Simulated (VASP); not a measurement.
# PtRh3 (Pm-3m) in VASP: further runs, part 2 of 2

VASP 6.6.1. Earlier steps stand in the parts before.

**3. Relaxation of cell and atoms, r2SCAN**

This run uses another cell than the first one, of 18.39 Å³/atom.

The input, POSCAR:

```
PtRh3
1.0
    4.1900000000      0.0000000000      0.0000000000
    0.0000000000      4.1900000000      0.0000000000
    0.0000000000      0.0000000000      4.1900000000
Pt Rh
1 3
Direct
    0.0000000000      0.0000000000      0.0000000000
    0.5000000000      0.0000000000      0.0000000000
    0.0000000000      0.0000000000      0.5000000000
    0.0000000000      0.5000000000      0.0000000000
```

The input, INCAR.step1:

```
SYSTEM = PtRh3
  PREC = Accurate
  ENCUT = 550
  ISMEAR = -1
  SIGMA = 0.1
  LREAL = .False.
  LASPH = .True.
  NELM = 120
  GGA = PE
  ALGO = Normal
  EDIFF = 1E-5
  LWAVE = .True.
  LCHARG = .False.
  GGA_COMPAT = .False.
  IBRION = 2
  ISIF = 3
  EDIFFG = -0.005
  NELMIN = 4
  NSW = 100
```

The input, INCAR.step2:

```
SYSTEM = PtRh3
  PREC = Accurate
  ENCUT = 550
  EDIFF = 1E-7
  ISMEAR = -1
  SIGMA = 0.1
  LREAL = .False.
  LASPH = .True.
  NELM = 120
  ALGO = Normal
  ISIF = 3
  LWAVE = .False.
  LCHARG = .False.
  METAGGA = R2SCAN
  LMIXTAU = .True.
  IBRION = 2
  NSW = 60
  EDIFFG = -0.01
  ISTART = 1
  GGA_COMPAT = .False.
  NELMIN = 4
```

The input, KPOINTS:

```
regular mesh
0
Gamma
  6 6 6
  0 0 0
```

Potentials or basis: VASP PAW PBE potentials, release 64 (Pt, Rh_pv).

Run with:

```bash
> cat potpaw_PBE.64/Pt/POTCAR potpaw_PBE.64/Rh_pv/POTCAR > POTCAR
> cp INCAR.step1 INCAR
> mpirun -np 1 vasp_std > vasp.out
> cp INCAR.step2 INCAR
> mpirun -np 1 vasp_std > vasp.out
```

OUTCAR:

```text
SYSTEM = PtRh3
   PREC = Accurate
   ENCUT = 550
   EDIFF = 1E-7
   ISMEAR = -1
   LREAL = .False.
   LASPH = .True.
   NELM = 120
   ISIF = 3
   METAGGA = R2SCAN
   IBRION = 2
   NSW = 60
   EDIFFG = -0.01
   ISTART = 1
   NELMIN = 4

 ion  position               nearest neighbor table
   1  0.000  0.000  0.000-   2 2.10   3 2.10   4 2.10   3 2.10   4 2.10   2 2.10
   2  0.500  0.000  0.000-   1 2.10   1 2.10   4 2.96   3 2.96   4 2.96   3 2.96   3 2.96   4 2.96
                             3 2.96   4 2.96
   3  0.000  0.000  0.500-   1 2.10   1 2.10   4 2.96   2 2.96   2 2.96   4 2.96   4 2.96   4 2.96
                             2 2.96   2 2.96
   4  0.000  0.500  0.000-   1 2.10   1 2.10   3 2.96   3 2.96   2 2.96   2 2.96   3 2.96   3 2.96
                             2 2.96   2 2.96

  LATTYP: Found a simple cubic cell.
 ALAT       =     4.1900000000

  Lattice vectors:

 A1 = (   4.1900000000,   0.0000000000,   0.0000000000)
 A2 = (   0.0000000000,   4.1900000000,   0.0000000000)
 A3 = (   0.0000000000,   0.0000000000,   4.1900000000)

Analysis of symmetry for initial positions (statically):
=====================================================================
 Subroutine PRICEL returns:
 Original cell was already a primitive cell.

 Routine SETGRP: Setting up the symmetry group for a
 simple cubic supercell.

 Subroutine GETGRP returns: Found 48 space group operations
 (whereof 48 operations were pure point group operations)
[... 146 lines left out ...]
 conjugate gradient relaxation of ions
 non-spin polarized calculation
  energy-cutoff  :      550.00
  volume of cell :       73.56
 maximum number of plane-waves:      2178
   NGX = 17   NGY = 17   NGZ = 17

--------------------------------------- Ionic step        1  -------------------------------------------

 number of electron      54.9999981 magnetization

 Free energy of the ion-electron system (eV)
  ---------------------------------------------------
  ext. energy  EPLUGINS =         0.00000000
  ---------------------------------------------------
  free energy    TOTEN  =      -108.36005014 eV

  energy without entropy =     -108.20018235  energy(sigma->0) =     -108.28011625

 E-fermi :   8.0276     XC(G=0): -12.3239

 val. band max:        7.9894741062   @ k =   0.5000   0.1667   0.1667
 cond. band min:       8.0418667062   @ k =   0.3333   0.1667   0.1667
 fundamental gap:      0.0523926000
 Fermi energy:         8.0276241185
[... 2282 lines left out ...]
     32       5.2523      0.00000
     33       5.2523      0.00000

[... ionic steps 4 to 18 ...]

--------------------------------------- Ionic step       19  -------------------------------------------

 number of electron      54.9999954 magnetization

------------------------ aborting loop because EDIFF is reached ----------------------------------------
[... 71 lines left out ...]
--------------------------------------- Ionic step       21  -------------------------------------------

 number of electron      54.9999946 magnetization

 Free energy of the ion-electron system (eV)
  ---------------------------------------------------
  ext. energy  EPLUGINS =         0.00000000
  ---------------------------------------------------
  free energy    TOTEN  =      -115.55466832 eV

  energy without entropy =     -115.20505600  energy(sigma->0) =     -115.37986216

 E-fermi :   3.3001     XC(G=0): -10.0437

 val. band max:        3.2805562546   @ k =   0.3333   0.3333   0.1667
 cond. band min:       3.3005419595   @ k =   0.3333   0.1667   0.1667
 fundamental gap:      0.0199857049
 Fermi energy:         3.3000629198
[... 749 lines left out ...]
  FREE ENERGIE OF THE ION-ELECTRON SYSTEM (eV)
  ---------------------------------------------------
  free  energy   TOTEN  =      -115.5546683195 eV

  energy  without entropy=     -115.2050560026  energy(sigma->0) =     -115.37986216

 reached required accuracy - stopping structural energy minimisation
```

OUTCAR.step1:

```text
SYSTEM = PtRh3
   PREC = Accurate
   ENCUT = 550
   ISMEAR = -1
   LREAL = .False.
   LASPH = .True.
   NELM = 120
   GGA = PE
   EDIFF = 1E-5
   IBRION = 2
   ISIF = 3
   EDIFFG = -0.005
   NELMIN = 4
   NSW = 100
[... 1844 lines left out ...]
  free energy    TOTEN  =       -19.95566058 eV

  energy without entropy =      -19.55926980  energy(sigma->0) =      -19.75746519

 E-fermi :   3.1858     XC(G=0):  -9.2792

 val. band max:        3.1787540693   @ k =   0.3333   0.1667   0.1667
 cond. band min:       3.1924961063   @ k =   0.1667   0.1667   0.1667
 fundamental gap:      0.0137420370
 Fermi energy:         3.1858132837
[... 749 lines left out ...]
  FREE ENERGIE OF THE ION-ELECTRON SYSTEM (eV)
  ---------------------------------------------------
  free  energy   TOTEN  =       -19.9556605839 eV

  energy  without entropy=      -19.5592697959  energy(sigma->0) =      -19.75746519

 reached required accuracy - stopping structural energy minimisation
```

OSZICAR.step1:

```text
N       E                     dE             d eps       ncg     rms          rms(c)
DAV:   1     0.658896666383E+03    0.65890E+03   -0.34675E+04  1376   0.183E+03
DAV:   2     0.798310192122E+01   -0.65091E+03   -0.63662E+03  1463   0.539E+02
DAV:   3    -0.133008948691E+02   -0.21284E+02   -0.20757E+02  1436   0.102E+02
[... 182 lines left out ...]
DAV:   1    -0.199570634986E+02   -0.13954E-02   -0.21751E-02  1337   0.126E+00    0.263E-01
DAV:   2    -0.199559285156E+02    0.11350E-02   -0.90386E-03  1329   0.689E-01    0.143E-01
DAV:   3    -0.199557995834E+02    0.12893E-03   -0.19547E-03  1400   0.315E-01    0.136E-01
DAV:   4    -0.199556644658E+02    0.13512E-03   -0.30227E-04  1232   0.120E-01    0.311E-02
DAV:   5    -0.199556605839E+02    0.38819E-05   -0.17883E-05  1097   0.214E-02
  22 F= -.19955661E+02 E0= -.19757465E+02  d E =-.684190E-03
```

Wall time 60 min (1 thread of Oxide Virtual Turin-like, shared host); peak memory 0.19 GiB.

Results:

| Item | Value |
| --- | --- |
| Free energy | -115.5547 eV |
| Relaxed volume | 27.30 Å³/atom |
| Relaxed cell | a = 4.780 Å, b = 4.780 Å, c = 4.780 Å, α = 90.00°, β = 90.00°, γ = 90.00° |
| Space group after relaxing (to 0.1 Å) | Pm-3m (No. 221) |
| Pressure after relaxing | 0.0 GPa |
| Band gap on the k mesh | zero (an odd number of electrons rules out a gap without spin polarisation) |

Final structure:
```
CELL_PARAMETERS angstrom
4.77955 0.00000 0.00000
0.00000 4.77955 0.00000
0.00000 0.00000 4.77955
ATOMIC_POSITIONS crystal
Pt 0.00000 0.00000 0.00000
Rh 0.50000 0.00000 0.00000
Rh 0.00000 0.00000 0.50000
Rh 0.00000 0.50000 0.00000
```

Caveat: the volume moved by over 15 % at a fixed basis, so the end points are rough; the PAW data sets were made with another functional, which shifts forces and pressure a little; spin-orbit coupling is left out, which moves the levels of the heavy elements.

The gap in the log of VASP goes by the Fermi energy; the results here count the filled bands.